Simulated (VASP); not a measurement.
Method: PBEsol GGA, VASP's PBE PAW potentials (set 64) (plane waves; VASP).

VASP input:

**POSCAR**
```
MnSb
10.8758850
  0.1828820739  -0.3167610506   0.0000000000
  0.1828820739   0.3167610506   0.0000000000
  0.0000000000   0.0000000000   0.5000000202
Mn Sb
2 2
Cart
  0.0000000000   0.0000000000   0.2500000101
  0.0000000000   0.0000000000   0.0000000000
  0.1805834104   0.1055872280   0.1250000051
  0.1828820739  -0.1055872280   0.3750000152
```

### INCAR
```
SYSTEM = MnSb
PREC = Accurate; ENCUT = 480; LREAL = .False.
LASPH = .True.
EDIFF = 1E-7; NELM = 100; ALGO = Normal
LMAXMIX = 4
ISMEAR = 1; SIGMA = 0.1
GGA = PS
MAGMOM = 2*2.8 2*-0.1
ISPIN = 2
ISIF = 2
LWAVE = .False.; LCHARG = .False.; LORBIT = 10
```

### KPOINTS
```
Regular mesh
0
gamma
  8 8 6
```

POTCAR, in this order: Mn_pv Sb (PBE.64 set). Program: vasp_std.

Output of the run:

### OSZICAR
```
       N       E                     dE             d eps       ncg     rms          rms(c)
DAV:   1     0.305879456007E+03    0.30588E+03   -0.18387E+04 15464   0.138E+03
DAV:   2    -0.141454142284E+02   -0.32002E+03   -0.30994E+03 14135   0.390E+02
DAV:   3    -0.302953764531E+02   -0.16150E+02   -0.15621E+02 16375   0.963E+01
DAV:   4    -0.306397911707E+02   -0.34441E+00   -0.34309E+00 15125   0.138E+01
DAV:   5    -0.306468374641E+02   -0.70463E-02   -0.70445E-02 15996   0.229E+00    0.163E+01
DAV:   6    -0.318580352610E+02   -0.12112E+01   -0.37166E+01 14738   0.608E+01    0.192E+01
DAV:   7    -0.284691541534E+02    0.33889E+01   -0.15374E+01 14252   0.421E+01    0.613E+00
DAV:   8    -0.285110006432E+02   -0.41846E-01   -0.78087E-01 14182   0.476E+00    0.258E+00
DAV:   9    -0.284859604614E+02    0.25040E-01   -0.17579E-01 14611   0.376E+00    0.910E-01
DAV:  10    -0.284873789204E+02   -0.14185E-02   -0.11730E-02 14870   0.866E-01    0.580E-01
DAV:  11    -0.284871026309E+02    0.27629E-03   -0.71517E-04 15519   0.222E-01    0.317E-01
DAV:  12    -0.284870811321E+02    0.21499E-04   -0.34643E-04 15611   0.167E-01    0.152E-01
DAV:  13    -0.284870832788E+02   -0.21466E-05   -0.90118E-05 15433   0.735E-02    0.786E-02
DAV:  14    -0.284870805781E+02    0.27007E-05   -0.18684E-05 14870   0.379E-02    0.200E-02
DAV:  15    -0.284870803469E+02    0.23122E-06   -0.11632E-06 14885   0.995E-03    0.693E-03
DAV:  16    -0.284870799564E+02    0.39043E-06   -0.12397E-07  7841   0.264E-03    0.145E-03
DAV:  17    -0.284870798862E+02    0.70182E-07   -0.36019E-08  7220   0.180E-03
   1 F= -.28487080E+02 E0= -.28487138E+02  d E =0.175365E-03  mag=     5.5806
```

File OUTCAR:
```
------------------------ aborting loop because EDIFF is reached ----------------------------------------
  FORCE on cell =-STRESS in cart. coord.  units (eV):
  Direction    XX          YY          ZZ          XY          YZ          ZX
  --------------------------------------------------------------------------------------
  Total        0.1372045      0.1314230      0.1695340      0.1858847      0.0000000      0.0000000
  in kB        2.9497293      2.8254346      3.6447735      3.9962936      0.0000000      0.0000000
  external PRESSURE =       3.1399791 kB  Pullay stress =       0.0000000 kB
  volume of cell :       74.52
      direct lattice vectors                 reciprocal lattice vectors
     1.989004405 -3.445056759  0.000000000     0.251382048 -0.145135490  0.000000000
     1.989004405  3.445056759  0.000000000     0.251382048  0.145135490  0.000000000
     0.000000000  0.000000000  5.437942720     0.000000000  0.000000000  0.183893073
 POSITION                                       TOTAL-FORCE (eV/Angst)
 -----------------------------------------------------------------------------------
      0.00000      0.00000      2.71897        -0.094031     -0.002982      0.002571
      0.00000      0.00000      0.00000        -0.094031     -0.002982     -0.002571
      1.96400      1.14835      1.35949         0.206570      0.005724      0.000000
      1.98900     -1.14835      4.07846        -0.018507      0.000240      0.000000
 -----------------------------------------------------------------------------------
    total drift:                                0.000008      0.000007      0.000000
  FREE ENERGIE OF THE ION-ELECTRON SYSTEM (eV)
  ---------------------------------------------------
  free  energy   TOTEN  =       -28.4870798862 eV

  energy  without entropy=      -28.4872552511  energy(sigma->0) =      -28.48713834

 total charge

# of ion       s       p       d       tot
------------------------------------------
    1        0.303   6.269   5.149  11.721
    2        0.303   6.269   5.149  11.721
    3        1.120   1.320   0.064   2.505
    4        1.120   1.320   0.064   2.505
--------------------------------------------------
tot          2.846  15.178  10.426  28.451

 magnetization (x)

# of ion       s       p       d       tot
------------------------------------------
    1        0.027   0.028   2.768   2.823
    2        0.027   0.028   2.768   2.823
    3       -0.006  -0.109   0.006  -0.109
    4       -0.006  -0.109   0.006  -0.109
--------------------------------------------------
tot          0.042  -0.164   5.548   5.426
```
(Selected blocks of OUTCAR.)

**OUTCAR**
```
 val. band max:        9.2690172902   @ k =  -0.1250   0.2500   0.5000

 cond. band min:       9.2755009737   @ k =   0.5000   0.0000   0.5000


 Fermi energy:         9.2720386173

 spin component 1

 k-point     1 :       0.0000    0.0000    0.0000
  band No.  band energies     occupation
      1     -40.1677      1.00000
      2     -40.1670      1.00000
      3     -40.1516      1.00000
      4     -40.1508      1.00000
      5     -39.9271      1.00000
      6     -39.7675      1.00000
      7      -3.2592      1.00000
      8       0.5526      1.00000
      9       2.9972      1.00000
     10       5.0721      1.00000
     11       5.0821      1.00000
     12       5.9828      1.00000
     13       6.3871      1.00000
     14       6.3877      1.00000
     15       6.8231      1.00000
     16       6.8282      1.00000
     17       7.8272      1.00000
     18       7.8340      1.00000
     19       9.5328     -0.00071
     20       9.8537     -0.00000
     21       9.9533     -0.00000
     22      12.1421      0.00000
     23      12.2051      0.00000
     24      12.4251      0.00000
     25      12.5098      0.00000

 k-point     2 :       0.1250    0.0000    0.0000
  band No.  band energies     occupation
      1     -40.1683      1.00000
      2     -40.1671      1.00000
      3     -40.1520      1.00000
      4     -40.1509      1.00000
      5     -39.9270      1.00000
      6     -39.7674      1.00000
      7      -3.0695      1.00000
      8       0.5319      1.00000
      9       3.2148      1.00000
     10       5.0656      1.00000
     11       5.1307      1.00000
     12       5.9200      1.00000
     13       6.2607      1.00000
     14       6.3100      1.00000
     15       6.6875      1.00000
     16       6.8779      1.00000
     17       7.8010      1.00000
     18       7.8273      1.00000
     19       8.8403      1.00000
     20       9.3641     -0.01486
     21       9.4603     -0.01147
...
```

Unless said otherwise, spin-orbit coupling is left out, though it shifts the bands of the heavy elements here.

The compound is MnSb in the NiAs type structure. This cell was strained or had an atom moved on purpose.
